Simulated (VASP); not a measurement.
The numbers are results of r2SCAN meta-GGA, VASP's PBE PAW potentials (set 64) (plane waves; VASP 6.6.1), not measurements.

Input for VASP

**INCAR**
```
SYSTEM = GeTe2Pb
PREC = Accurate; ENCUT = 400; LREAL = .FALSE.
LASPH = .TRUE.
EDIFF = 1E-6; NELM = 100; ALGO = Normal
LMAXMIX = 4; LMIXTAU = .TRUE.
ISMEAR = 0; SIGMA = 0.05
METAGGA = R2SCAN
IBRION = 2; NSW = 60; ISIF = 3
EDIFFG = -0.02
LWAVE = .FALSE.; LCHARG = .FALSE.
```

KPOINTS:
```
Regular mesh
0
gamma
 5 5 3
```

**POSCAR**
```
GeTe2Pb
1
    4.4423915686     0.0000000000     0.0000000000
    0.0000000000     4.4423915686     0.0000000000
    0.0000000000    -0.0000000000     6.2893503153
Ge Te Pb
1 2 1
Direct
  0.0000000000   0.0000000000   0.0000000000
  0.0000000000   0.0000000000   0.5000000000
  0.5000000000   0.5000000000   0.0000000000
  0.5000000000   0.5000000000   0.5000000000
```

POTCAR, in this order: Ge_d Te Pb_d (PBE.64 set). Program: vasp_std.

What VASP printed:

File OUTCAR:
```
 ion  position               nearest neighbor table
   1  0.000  0.000  0.000-   3 3.14   3 3.14   3 3.14   3 3.14   2 3.14   2 3.14
   2  0.000  0.000  0.500-   4 3.14   4 3.14   4 3.14   4 3.14   1 3.14   1 3.14
   3  0.500  0.500  0.000-   1 3.14   1 3.14   1 3.14   1 3.14   4 3.14   4 3.14
   4  0.500  0.500  0.500-   2 3.14   2 3.14   2 3.14   2 3.14   3 3.14   3 3.14
  LATTYP: Found a simple tetragonal cell.
 ALAT       =     4.4423915686
 C/A-ratio  =     1.4157577553
 Subroutine PRICEL returns:
 Original cell was already a primitive cell.
 Subroutine GETGRP returns: Found 16 space group operations
The static configuration has the point symmetry D_4h.
The dynamic configuration has the point symmetry D_4h.
 Subroutine INISYM returns: Found 16 space group operations
 Subroutine IBZKPT returns following result:
 Found     12 irreducible k-points:

 Following reciprocal coordinates:
            Coordinates               Weight
  0.000000  0.000000  0.000000      1.000000
  0.200000  0.000000  0.000000      4.000000
  0.400000  0.000000  0.000000      4.000000
  0.200000  0.200000  0.000000      4.000000
  0.400000  0.200000  0.000000      8.000000
  0.400000  0.400000  0.000000      4.000000
  0.000000  0.000000  0.333333      2.000000
  0.200000  0.000000  0.333333      8.000000
  0.400000  0.000000  0.333333      8.000000
  0.200000  0.200000  0.333333      8.000000
  0.400000  0.200000  0.333333     16.000000
  0.400000  0.400000  0.333333      8.000000
   k-points           NKPTS =     12   k-points in BZ     NKDIM =     12   number of bands    NBANDS=     24
   number of dos      NEDOS =    301   number of ions     NIONS =      4
   total plane-waves  NPLWV =  37800
   dimension x,y,z NGX =    30 NGY =   30 NGZ =   42
   dimension x,y,z NGXF=    60 NGYF=   60 NGZF=   84
   ions per type =               1   2   1
   PREC   = accura    normal or accurate (medium, high low for compatibility)
   ISTART =      0    job   : 0-new  1-cont  2-samecut
   ICHARG =      2    charge: 1-file 2-atom 10-const
   ISPIN  =      1    spin polarized calculation?
   LNONCOLLINEAR =      F non collinear calculations
   LSORBIT =      F    spin-orbit coupling
   INIWAV =      1    electr: 0-lowe 1-rand  2-diag
   ENCUT  =  400.0 eV  29.40 Ry    5.42 a.u.   7.24  7.24 10.26*2*pi/ulx,y,z
   NELM   =    100;   NELMIN=  2; NELMDL= -5     # of ELM steps
   EDIFF  = 0.1E-05   stopping-criterion for ELM
   LREAL  =      F    real-space projection
   NLSPLINE    = F    spline interpolate recip. space projectors
   LMAXMIX     =    4 max onsite mixed and CHGCAR
   VOSKOWN=      0    Vosko Wilk Nusair interpolation
   EDIFFG = -.2E-01   stopping-criterion for IOM
   NSW    =     60    number of steps for IOM
   NBLOCK =      1;   KBLOCK =     60    inner block; outer block
   IBRION =      2    ionic relax: 0-MD 1-quasi-New 2-CG
   NFREE  =      1    steps in history (QN), initial steepest desc. (CG)
   ISIF   =      3    stress and relaxation
   ISYM   =      2    0-nonsym 1-usesym 2-fastsym
   TEIN   =    0.0    initial temperature
   TEBEG  =    0.0;   TEEND  =   0.0 temperature during run
   SMASS  =  -3.00    Nose mass-parameter (am)
   PSTRESS=    0.0 pullay stress
   NELECT =      40.0000    total number of electrons
   EFERMI =   0.00;   METHOD = LEGACY
   ISMEAR =     0;   SIGMA  =   0.05  broadening in eV -4-tet -1-fermi 0-gaus
   IALGO  =     38    algorithm
   LDIAG  =      T    sub-space diagonalisation (order eigenvalues)
   IMIX   =      4    mixing-type and parameters
     AMIX     =   0.40;   BMIX     =  1.00
     AMIX_MAG =   1.60;   BMIX_MAG =  1.00
     AMIN     =   0.10
   METAGGA = R2SCAN    functional components
   VOSKOWN =     0    Vosko Wilk Nusair interpolation
   LHFCALC =     F    Hartree Fock is set to
   LHFONE  =     F    Hartree Fock one center treatment
...
```

OSZICAR:
```
       N       E                     dE             d eps       ncg     rms          rms(c)
DAV:   1     0.219845253438E+03    0.21985E+03   -0.17240E+04   656   0.220E+03
DAV:   2    -0.840741140897E+02   -0.30392E+03   -0.30003E+03   584   0.573E+02
DAV:   3    -0.126864738382E+03   -0.42791E+02   -0.42308E+02   752   0.169E+02
DAV:   4    -0.128459320559E+03   -0.15946E+01   -0.15940E+01   664   0.372E+01
DAV:   5    -0.128515548409E+03   -0.56228E-01   -0.56223E-01   848   0.721E+00    0.527E+00
DAV:   6    -0.124585619984E+03    0.39299E+01   -0.18253E+00   656   0.206E+01    0.391E+00
DAV:   7    -0.120728627270E+03    0.38570E+01   -0.13429E+00   712   0.840E+00    0.158E+00
DAV:   8    -0.121532628584E+03   -0.80400E+00   -0.14222E+00   592   0.600E+00    0.955E-01
DAV:   9    -0.121688244033E+03   -0.15562E+00   -0.13834E-01   728   0.252E+00    0.812E-01
DAV:  10    -0.121676441669E+03    0.11802E-01   -0.10565E-02   664   0.587E-01    0.558E-01
DAV:  11    -0.121708778593E+03   -0.32337E-01   -0.21689E-01   648   0.247E+00    0.217E-01
DAV:  12    -0.121725019725E+03   -0.16241E-01   -0.13104E-02   640   0.671E-01    0.196E-01
DAV:  13    -0.121727996468E+03   -0.29767E-02   -0.27627E-03   704   0.322E-01    0.967E-02
DAV:  14    -0.121728450219E+03   -0.45375E-03   -0.10961E-02   704   0.668E-01    0.717E-02
DAV:  15    -0.121730472997E+03   -0.20228E-02   -0.19439E-03   608   0.283E-01    0.255E-02
DAV:  16    -0.121730614362E+03   -0.14136E-03   -0.24292E-04   760   0.102E-01    0.900E-03
DAV:  17    -0.121730633536E+03   -0.19173E-04   -0.26049E-05   640   0.396E-02    0.964E-03
DAV:  18    -0.121730632186E+03    0.13501E-05   -0.33037E-06   608   0.140E-02    0.663E-03
DAV:  19    -0.121730636302E+03   -0.41167E-05   -0.20697E-06   480   0.121E-02    0.271E-03
DAV:  20    -0.121730636318E+03   -0.16194E-07   -0.44285E-06   608   0.154E-02
   1 F= -.12173064E+03 E0= -.12173064E+03  d E =-.121731E+03
       N       E                     dE             d eps       ncg     rms          rms(c)
DAV:   1    -0.121827303417E+03   -0.96667E-01   -0.28055E+00   616   0.139E+01    0.147E+00
DAV:   2    -0.121764592198E+03    0.62711E-01   -0.10934E-01   664   0.304E+00    0.888E-01
DAV:   3    -0.121737172961E+03    0.27419E-01   -0.64517E-02   760   0.197E+00    0.140E-01
DAV:   4    -0.121739550439E+03   -0.23775E-02   -0.12074E-02   704   0.865E-01    0.110E-01
DAV:   5    -0.121739890713E+03   -0.34027E-03   -0.15120E-03   648   0.285E-01    0.627E-02
DAV:   6    -0.121739990550E+03   -0.99837E-04   -0.59004E-04   640   0.181E-01    0.181E-02
DAV:   7    -0.121740092706E+03   -0.10216E-03   -0.21576E-04   640   0.112E-01    0.226E-02
DAV:   8    -0.121740107944E+03   -0.15238E-04   -0.20928E-05   680   0.363E-02    0.167E-02
DAV:   9    -0.121740087105E+03    0.20839E-04   -0.17781E-05   672   0.405E-02    0.392E-03
DAV:  10    -0.121740106331E+03   -0.19226E-04   -0.18515E-05   616   0.418E-02    0.515E-03
DAV:  11    -0.121740108286E+03   -0.19554E-05   -0.27598E-06   544   0.170E-02    0.123E-03
DAV:  12    -0.121740109489E+03   -0.12025E-05   -0.51208E-07   432   0.713E-03    0.166E-03
DAV:  13    -0.121740109534E+03   -0.45413E-07   -0.94468E-08   376   0.252E-03
   2 F= -.12174011E+03 E0= -.12174011E+03  d E =-.947322E-02
       N       E                     dE             d eps       ncg     rms          rms(c)
DAV:   1    -0.121741121601E+03   -0.10121E-02   -0.27649E-02   608   0.136E+00    0.146E-01
DAV:   2    -0.121740498917E+03    0.62268E-03   -0.10665E-03   736   0.315E-01    0.886E-02
DAV:   3    -0.121740223321E+03    0.27560E-03   -0.63456E-04   752   0.206E-01    0.132E-02
DAV:   4    -0.121740246588E+03   -0.23267E-04   -0.12186E-04   712   0.884E-02    0.112E-02
DAV:   5    -0.121740248920E+03   -0.23327E-05   -0.17708E-05   632   0.310E-02    0.664E-03
DAV:   6    -0.121740252243E+03   -0.33227E-05   -0.66996E-06   560   0.194E-02    0.188E-03
DAV:   7    -0.121740253248E+03   -0.10052E-05   -0.18645E-06   432   0.106E-02    0.178E-03
DAV:   8    -0.121740253455E+03   -0.20693E-06   -0.42129E-07   328   0.590E-03
   3 F= -.12174025E+03 E0= -.12174025E+03  d E =-.961714E-02
```

### OUTCAR
```
------------------------ aborting loop because EDIFF is reached ----------------------------------------
  FORCE on cell =-STRESS in cart. coord.  units (eV):
  Direction    XX          YY          ZZ          XY          YZ          ZX
  --------------------------------------------------------------------------------------
  Total       -0.0095210     -0.0095210     -0.0108977      0.0000000     -0.0000000      0.0000000
  in kB       -0.1224544     -0.1224544     -0.1401608      0.0000000     -0.0000000      0.0000000
  external PRESSURE =      -0.1283566 kB  Pullay stress =       0.0000000 kB
  volume of cell :      124.57
      direct lattice vectors                 reciprocal lattice vectors
     4.473720472  0.000000000  0.000000000     0.223527600  0.000000000  0.000000000
     0.000000000  4.473720472 -0.000000000     0.000000000  0.223527600 -0.000000000
    -0.000000000  0.000000000  6.224175991    -0.000000000  0.000000000  0.160663837
 POSITION                                       TOTAL-FORCE (eV/Angst)
 -----------------------------------------------------------------------------------
      0.00000      0.00000      0.00000         0.000000     -0.000000      0.000000
     -0.00000      0.00000      3.11209         0.000000     -0.000000      0.000000
      2.23686      2.23686      0.00000         0.000000     -0.000000      0.000000
      2.23686      2.23686      3.11209        -0.000000      0.000000      0.000000
 -----------------------------------------------------------------------------------
    total drift:                                0.000000      0.000000      0.000000
  FREE ENERGIE OF THE ION-ELECTRON SYSTEM (eV)
  ---------------------------------------------------
  free  energy   TOTEN  =      -121.7402534551 eV

  energy  without entropy=     -121.7402534551  energy(sigma->0) =     -121.74025346

 reached required accuracy - stopping structural energy minimisation
```
(Selected blocks of OUTCAR.)

### CONTCAR
```
GeTe2Pb
   1.00000000000000
     4.4737204715841434    0.0000000000000000    0.0000000000000000
     0.0000000000000000    4.4737204715841434   -0.0000000000000000
    -0.0000000000000000    0.0000000000000000    6.2241759911220758
  Ge              Te              Pb
     1     2     1
Direct
     0.0000000000000000    0.0000000000000000    0.0000000000000000
     0.0000000000000000    0.0000000000000000    0.5000000000000000
     0.5000000000000000    0.5000000000000000    0.0000000000000000
     0.5000000000000000    0.5000000000000000    0.5000000000000000
```

OUTCAR:
```
 val. band max:        5.1601260604   @ k =   0.4000   0.0000   0.3333

 cond. band min:       6.2244234817   @ k =   0.4000   0.0000   0.3333


 Fermi energy:         5.3896100105

 k-point     1 :       0.0000    0.0000    0.0000
  band No.  band energies     occupation
      1     -20.3584      2.00000
      2     -20.3563      2.00000
      3     -20.3486      2.00000
      4     -20.3455      2.00000
      5     -20.3455      2.00000
      6     -12.0116      2.00000
      7     -11.9705      2.00000
      8     -11.9647      2.00000
      9     -11.9200      2.00000
     10     -11.9200      2.00000
     11      -7.4810      2.00000
     12      -5.4951      2.00000
     13      -2.1546      2.00000
     14      -0.0069      2.00000
     15       0.2995      2.00000
     16       2.1218      2.00000
     17       2.1218      2.00000
     18       3.6327      2.00000
     19       3.8155      2.00000
     20       3.8155      2.00000
     21       8.7721      0.00000
     22       8.9756      0.00000
     23       8.9756      0.00000
     24       9.4214      0.00000

 k-point     2 :       0.2000    0.0000    0.0000
  band No.  band energies     occupation
      1     -20.3588      2.00000
      2     -20.3560      2.00000
      3     -20.3485      2.00000
      4     -20.3456      2.00000
      5     -20.3455      2.00000
      6     -12.0043      2.00000
      7     -11.9793      2.00000
      8     -11.9577      2.00000
      9     -11.9230      2.00000
     10     -11.9198      2.00000
     11      -7.2326      2.00000
     12      -5.4348      2.00000
     13      -2.6992      2.00000
     14      -0.8472      2.00000
     15       0.5550      2.00000
     16       2.4610      2.00000
     17       2.6888      2.00000
     18       3.2401      2.00000
     19       4.0889      2.00000
     20       4.5120      2.00000
     21       7.7031      0.00000
     22       7.7440      0.00000
     23       9.4846      0.00000
     24       9.5433      0.00000
...
```

Spin-orbit coupling is left out, though it shifts the bands of the heavy elements here. The band edges printed are only those on the 5 5 3 mesh. It misses the zone-boundary point R (the L point of the rocksalt cell), near which such tellurides have their band edges, so the gap read from them is too wide.

The structure comes from a computed database's GeTe2Pb entry (P4/mmm); how it stands against other phases isn't given here. This run relaxes it. Symmetry was kept, so distortions that lower it aren't found. The start is the result of an earlier pass.
